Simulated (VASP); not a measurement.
Data:

```xyz
3
Lattice="0.0000 2.7300 2.7300 2.7300 0.0000 2.7300 2.7300 2.7300 0.0000" Properties=species:S:1:pos:R:3 pbc="T T T"
Ca     0.1200     0.0500     0.0000
F      1.3650     1.3650     1.3650
F      4.0950     4.0950     4.0950
```

Method: PBE GGA, VASP's PBE PAW potentials (set 64) (plane waves; VASP). Numerical set-up: 520 eV cut-off, 5×5×5 Γ-centred mesh, Gaussian smearing of 0.050 eV, potentials Ca_sv F.

**Question.** The ions are relaxed. Which structure does the run end with?

**Answer.** 
```xyz
3
Lattice="0.0000 2.7300 2.7300 2.7300 0.0000 2.7300 2.7300 2.7300 0.0000" Properties=species:S:1:pos:R:3 pbc="T T T"
Ca     0.0388     2.7461     2.7300
F      1.4056     1.3819     1.3652
F      4.1356     4.1119     4.0948
```
Space group Fm-3m (225), at a tolerance of 0.03 Å.

**Question.** How much energy does the relaxation gain?

**Answer.** The energy (σ→0) changes by -13.2 meV/atom, in 6 ionic steps.

```json
[
 {"step": "1", "E(σ→0) (eV)": "-17.2884", "max force (eV/Å)": "0.619", "pressure (GPa)": "3.31", "volume (Å³)": "40.69"},
 {"step": "2", "E(σ→0) (eV)": "-17.3112", "max force (eV/Å)": "0.396", "pressure (GPa)": "2.86", "volume (Å³)": "40.69"},
 {"step": "3", "E(σ→0) (eV)": "-17.3274", "max force (eV/Å)": "0.067", "pressure (GPa)": "2.58", "volume (Å³)": "40.69"},
 {"step": "4", "E(σ→0) (eV)": "-17.3275", "max force (eV/Å)": "0.063", "pressure (GPa)": "2.57", "volume (Å³)": "40.69"},
 {"step": "5", "E(σ→0) (eV)": "-17.3279", "max force (eV/Å)": "0.034", "pressure (GPa)": "2.57", "volume (Å³)": "40.69"},
 {"step": "6", "E(σ→0) (eV)": "-17.3281", "max force (eV/Å)": "0.009", "pressure (GPa)": "2.56", "volume (Å³)": "40.69"}
]
```

The compound is CaF2 in the fluorite structure. In the starting cell atoms are displaced from their ideal sites. This run relaxes the ions in a fixed cell. Symmetry was kept, so distortions that lower it aren't found.
